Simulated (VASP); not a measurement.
Level of theory: PBE GGA, VASP's PBE PAW potentials (set 64) (plane waves; VASP 6.6.1).

A VASP calculation is set up with these files.

File POSCAR:
```
TiSe2
1.0
  1.7700000000  -3.0657300000   0.0000000000
  1.7700000000   3.0657300000   0.0000000000
  0.0000000000   0.0000000000   6.0100000000
Ti Se
1 2
direct
  0.0000000000   0.0000000000   0.0000000000
  0.3333330000   0.6666670000   0.2550000000
  0.6666670000   0.3333330000   0.7450000000
```

**INCAR**
```
# general
SYSTEM  = TiSe2
PREC    = Accurate
ENCUT   = 400
LREAL   = .FALSE.
LASPH   = .TRUE.

# electronic loop
EDIFF   = 1E-6
NELM    = 100
ALGO    = Normal
LMAXMIX = 4

# smearing
ISMEAR  = 1
SIGMA   = 0.1

# functional
GGA     = PE

# ions
ISIF    = 2

# output
LWAVE   = .FALSE.
LCHARG  = .FALSE.
```

KPOINTS:
```
Automatic mesh
0
Gamma
14 14 8
0 0 0
```

POTCAR, in this order: Ti_sv Se (PBE.64 set). Program: vasp_std.

**Question.** What will the output report for the number of irreducible k-points (NKPTS), number of bands (NBANDS), largest plane-wave count, number of space-group operations, FFT grid (NGX, NGY, NGZ)?

**Answer.** 
| Quantity | Value |
|---|---|
| number of irreducible k-points (NKPTS) | 168 |
| number of bands (NBANDS) | 16 |
| largest plane-wave count | 1202 |
| number of space-group operations | 12 |
| FFT grid (NGX, NGY, NGZ) | 24 × 24 × 40 |

The compound is TiSe2 in the 1T layered structure. The cell was not relaxed at this level. The run is one of a series of settings (KPOINTS 14×14×8 Γ-centred mesh against the base run), some of them coarse on purpose.
